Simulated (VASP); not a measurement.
# CdF2 (R-3m) in VASP: single point with PBEsol

Aim: the single point of CdF2 with PBEsol.

All numbers are computed with VASP 6.6.1; they aren't measurements. Logs are shortened: lines on timing, memory, paths and dates and some standing lists are left out, and cuts for length are marked.

## (1) The cell of the first run

The structure is trigonal, space group R-3m (No. 166). Conventional cell: a = 3.967 Å, b = 3.967 Å, c = 8.849 Å, α = 90.00°, β = 90.00°, γ = 120.00°. F (site symmetry 3m) has 4 Cd at 2.24 to 2.40 Å and 6 F at 2.69 to 2.76 Å within 3.0 Å. Cd (site symmetry -3m) has 8 F at 2.24 to 2.40 Å within 3.0 Å.

## (2) Single point, PBEsol

Contents of INCAR:

```
SYSTEM = CdF2
PREC     = Accurate       ! precision mode
ENCUT    = 520            ! plane-wave cutoff, eV
EDIFF    = 1E-7           ! SCF threshold, eV
ISMEAR   = 0              ! smearing method
SIGMA    = 0.01           ! smearing width, eV
LREAL    = .False.        ! projectors in reciprocal space
LASPH    = .True.         ! aspherical terms in the spheres
NELM     = 80             ! most SCF steps
ALGO     = Normal         ! electronic algorithm
ISIF     = 2              ! what is computed and relaxed
LWAVE    = .False.        ! write WAVECAR
LCHARG   = .False.        ! write CHGCAR
GGA      = PS             ! functional
NBANDS   = 49             ! bands
```

Contents of KPOINTS:

```
Automatic mesh
0
Gamma
  8 8 4
  0 0 0
```

Contents of POSCAR:

```
CdF2
1.0
    3.9670000000      0.0000000000      0.0000000000
   -1.9835000000      3.4355227768      0.0000000000
    0.0000000000      0.0000000000      8.8485200194
F Cd
6 3
Direct
    0.0000000000      0.0000000000      0.0036933569
    0.6666666667      0.3333333333      0.1629733098
    0.3333333333      0.6666666667      0.3370266902
    0.0000000000      0.0000000000      0.4963066431
    0.6666666667      0.3333333333      0.6703600235
    0.3333333333      0.6666666667      0.8296399765
    0.3333333333      0.6666666667      0.0833333333
    0.6666666667      0.3333333333      0.4166666667
    0.0000000000      0.0000000000      0.7500000000
```

Potentials or basis: VASP PAW PBE potentials, release 64 (F, Cd).

Run with:

```bash
cat potpaw_PBE.64/F/POTCAR potpaw_PBE.64/Cd/POTCAR > POTCAR
mpirun -np 1 vasp_std > vasp.out
```

OUTCAR:

```text
SYSTEM = CdF2
   PREC = Accurate
   ENCUT = 520
   EDIFF = 1E-7
   ISMEAR = 0
   LREAL = .False.
   LASPH = .True.
   NELM = 80
   ISIF = 2
   GGA = PS

 ion  position               nearest neighbor table
   1  0.000  0.000  0.004-   9 2.24   7 2.40   7 2.40   7 2.40
   2  0.667  0.333  0.163-   8 2.24   7 2.40   7 2.40   7 2.40
   3  0.333  0.667  0.337-   7 2.24   8 2.40   8 2.40   8 2.40
   4  0.000  0.000  0.496-   9 2.24   8 2.40   8 2.40   8 2.40
   5  0.667  0.333  0.670-   8 2.24   9 2.40   9 2.40   9 2.40
   6  0.333  0.667  0.830-   7 2.24   9 2.40   9 2.40   9 2.40
   7  0.333  0.667  0.083-   6 2.24   3 2.24   1 2.40   2 2.40   2 2.40   1 2.40   1 2.40   2 2.40
                             9 3.73   9 3.73   9 3.73   8 3.73   8 3.73   8 3.73
   8  0.667  0.333  0.417-   5 2.24   2 2.24   4 2.40   3 2.40   3 2.40   4 2.40   4 2.40   3 2.40
                             9 3.73   9 3.73   9 3.73   7 3.73   7 3.73   7 3.73
   9  0.000  0.000  0.750-   1 2.24   4 2.24   5 2.40   6 2.40   6 2.40   5 2.40   5 2.40   6 2.40
                             7 3.73   8 3.73   8 3.73   7 3.73   8 3.73   7 3.73

  LATTYP: Found a hexagonal cell.
 ALAT       =     3.9670000000
 C/A-ratio  =     2.2305318930

  Lattice vectors:

 A1 = (   3.9670000000,   0.0000000000,   0.0000000000)
 A2 = (  -1.9835000000,   3.4355227768,   0.0000000000)
 A3 = (   0.0000000000,   0.0000000000,   8.8485200194)

Analysis of symmetry for initial positions (statically):
=====================================================================
 Subroutine PRICEL returns following result:

  LATTYP: Found a trigonal (rhomboedric) cell.
 ALAT       =     3.7343387568
 COS(alpha) =     0.4357559588

  Lattice vectors:

 A1 = (   1.9834999996,   1.1451742592,  -2.9495066737)
 A2 = (   0.0000000002,  -2.2903485180,  -2.9495066728)
 A3 = (  -1.9834999998,   1.1451742588,  -2.9495066728)

   3 primitive cells build up your supercell.

 Routine SETGRP: Setting up the symmetry group for a
 hexagonal supercell.

 Subroutine GETGRP returns: Found 12 space group operations
 (whereof  6 operations were pure point group operations)
 out of a pool of 24 trial point group operations.

The static configuration has the point symmetry C_3v.
 The point group associated with its full space group is D_3d.

Analysis of symmetry for dynamics (positions and initial velocities):
=====================================================================
[... 125 lines left out ...]
   LREAL  =      F    real-space projection
   EDIFFG = 0.1E-05   stopping-criterion for IOM
   NSW    =      0    number of steps for IOM
   IBRION =     -1    ionic relax: 0-MD 1-quasi-New 2-CG
   NFREE  =      0    steps in history (QN), initial steepest desc. (CG)
   ISIF   =      2    stress and relaxation
   ISYM   =      2    0-nonsym 1-usesym 2-fastsym
   POTIM  = 0.5000    time-step for ionic-motion
   TEBEG  =    0.0;   TEEND  =   0.0 temperature during run
   PSTRESS=    0.0 pullay stress
   NELECT =      78.0000    total number of electrons
   NUPDOWN=      -1.0000    fix difference up-down
   EMIN   =  10.00;   EMAX   =-10.00  energy-range for DOS
   EFERMI =   0.00;   METHOD = LEGACY
   ISMEAR =     0;   SIGMA  =   0.01  broadening in eV -4-tet -1-fermi 0-gaus
   EFERMI_NEDOS =   21; number of points for ismear=-14 and -15
   IALGO  =     38    algorithm
   IMIX   =      4    mixing-type and parameters
     AMIX     =   0.40;   BMIX     =  1.00
     AMIX_MAG =   1.60;   BMIX_MAG =  1.00
  volume/ion in A,a.u.               =      13.40        90.42
  Fermi-wavevector in a.u.,A,eV,Ry     =   1.415787  2.675449 27.272222  2.004452
  Thomas-Fermi vector in A             =   2.537189
   LORBIT       =      0    0 simple, 1 ext, 2 COOP (PROOUT), +10 PAW based schemes
   GGA     = PS    functional components
   LHFCALC =     F    Hartree Fock is set to
   AEXX    =    0.0000 exact exchange contribution
   IVDW    =     0    specifies the selected vdW correction
   LEPSILON=     F    determine dielectric tensor
   LRPA    =     F    only Hartree local field effects (RPA)
 non-spin polarized calculation
 Gauss-broadening in eV      SIGMA  =   0.01
  energy-cutoff  :      520.00
  volume of cell :      120.59
 maximum number of plane-waves:      3291
 NGX is ok and might be reduce to    30
   NGX = 15   NGY = 15   NGZ = 33

 number of electron      77.9999976 magnetization

 Free energy of the ion-electron system (eV)
  ---------------------------------------------------
  ext. energy  EPLUGINS =         0.00000000
  ---------------------------------------------------
  free energy    TOTEN  =       -34.67434626 eV

  energy without entropy =      -34.67434626  energy(sigma->0) =      -34.67434626

 E-fermi :  -1.5263     XC(G=0): -10.5552

 val. band max:       -1.6476412374   @ k =   0.2500   0.2500   0.5000
 cond. band min:       1.1883069400   @ k =   0.0000   0.0000   0.0000
 fundamental gap:      2.8359481774
 Fermi energy:        -1.5262626556

 k-point     1 :       0.0000    0.0000    0.0000
  band No.  band energies     occupation
      1     -22.2254      2.00000
      2     -21.9145      2.00000
      3     -21.9144      2.00000
      4     -21.4335      2.00000
      5     -21.4335      2.00000
      6     -21.1777      2.00000
[... 1237 lines left out ...]
     48      10.6422      0.00000
     49      10.7651      0.00000

 [... further k-points ...]
[... 5 lines left out ...]
  --------------------------------------------------------------------------------------
  -------------------------------------------------------------------------------------
  Total       -2.4415034     -2.4415034      0.8005826      0.0000000      0.0000000      0.0000000
  in kB      -32.4371163    -32.4371163     10.6363119      0.0000000      0.0000000      0.0000000
  external PRESSURE =     -18.0793069 kB  Pullay stress =       0.0000000 kB

 VOLUME and BASIS-vectors are now :
 -----------------------------------------------------------------------------
  energy-cutoff  :      520.00
  volume of cell :      120.59
      direct lattice vectors                 reciprocal lattice vectors
     3.967000000  0.000000000  0.000000000     0.252079657  0.145538258  0.000000000
    -1.983500000  3.435522777  0.000000000     0.000000000  0.291076516  0.000000000
     0.000000000  0.000000000  8.848520019     0.000000000  0.000000000  0.113013249

 POSITION                                       TOTAL-FORCE (eV/Angst)
 -----------------------------------------------------------------------------------
      0.00000      0.00000      0.03268         0.000000      0.000000      0.042520
      1.98350      1.14517      1.44207        -0.000000      0.000000     -0.042520
     -0.00000      2.29035      2.98219         0.000000      0.000000      0.042520
      0.00000      0.00000      4.39158        -0.000000      0.000000     -0.042520
      1.98350      1.14517      5.93169         0.000000     -0.000000      0.042520
     -0.00000      2.29035      7.34109        -0.000000     -0.000000     -0.042520
     -0.00000      2.29035      0.73738         0.000000     -0.000000     -0.000000
      1.98350      1.14517      3.68688         0.000000      0.000000     -0.000000
      0.00000      0.00000      6.63639        -0.000000     -0.000000     -0.000000
 -----------------------------------------------------------------------------------
    total drift:                               -0.000000      0.000000      0.000000

  FREE ENERGIE OF THE ION-ELECTRON SYSTEM (eV)
  ---------------------------------------------------
  free  energy   TOTEN  =       -34.6743462640 eV

  energy  without entropy=      -34.6743462640  energy(sigma->0) =      -34.67434626
```

OSZICAR:

```text
N       E                     dE             d eps       ncg     rms          rms(c)
DAV:   1     0.709114669913E+03    0.70911E+03   -0.43631E+04  3430   0.161E+03
DAV:   2     0.751093535279E+01   -0.70160E+03   -0.66827E+03  3756   0.432E+02
DAV:   3    -0.386565808836E+02   -0.46168E+02   -0.45821E+02  3837   0.120E+02
DAV:   4    -0.390769603998E+02   -0.42038E+00   -0.42009E+00  3761   0.123E+01
DAV:   5    -0.390790102539E+02   -0.20499E-02   -0.20495E-02  3839   0.807E-01    0.160E+01
DAV:   6    -0.346457532043E+02    0.44333E+01   -0.13097E+01  4680   0.452E+01    0.121E+01
DAV:   7    -0.347515166395E+02   -0.10576E+00   -0.24797E+00  3561   0.993E+00    0.761E+00
DAV:   8    -0.347196937390E+02    0.31823E-01   -0.61208E-01  3647   0.487E+00    0.162E+00
DAV:   9    -0.346723275119E+02    0.47366E-01   -0.14510E-01  4954   0.322E+00    0.233E-01
DAV:  10    -0.346738537701E+02   -0.15263E-02   -0.17955E-02  3558   0.936E-01    0.260E-01
DAV:  11    -0.346740070234E+02   -0.15325E-03   -0.60911E-04  3935   0.201E-01    0.842E-02
DAV:  12    -0.346743269233E+02   -0.31990E-03   -0.32937E-04  3537   0.113E-01    0.176E-02
DAV:  13    -0.346743410594E+02   -0.14136E-04   -0.12629E-05  3843   0.188E-02    0.695E-03
DAV:  14    -0.346743462803E+02   -0.52210E-05   -0.73455E-06  3585   0.144E-02    0.270E-03
DAV:  15    -0.346743462640E+02    0.16342E-07   -0.45632E-07  3396   0.536E-03
   1 F= -.34674346E+02 E0= -.34674346E+02  d E =-.137332E-67
```

Wall time 3.8 min (1 thread of AMD EPYC 7R43 (Zen 3), shared host); peak memory 0.28 GiB.

What came out:

| Item | Value |
| --- | --- |
| Free energy | -34.6743 eV |
| Pressure | -1.8 GPa |
| Largest force | 0.043 eV/Å |
| Band gap on the k mesh | 2.84 eV |

Forces in eV/Å, atoms in the order of the input:
```
F    0.000  0.000  0.043
F    0.000  0.000 -0.043
F    0.000  0.000  0.043
F    0.000  0.000 -0.043
F    0.000  0.000  0.043
F    0.000  0.000 -0.043
Cd   0.000  0.000  0.000
Cd   0.000  0.000  0.000
Cd   0.000  0.000  0.000
```

Caveat: the PAW data sets were made with another functional, which shifts forces and pressure a little. A k mesh can miss the band edges.
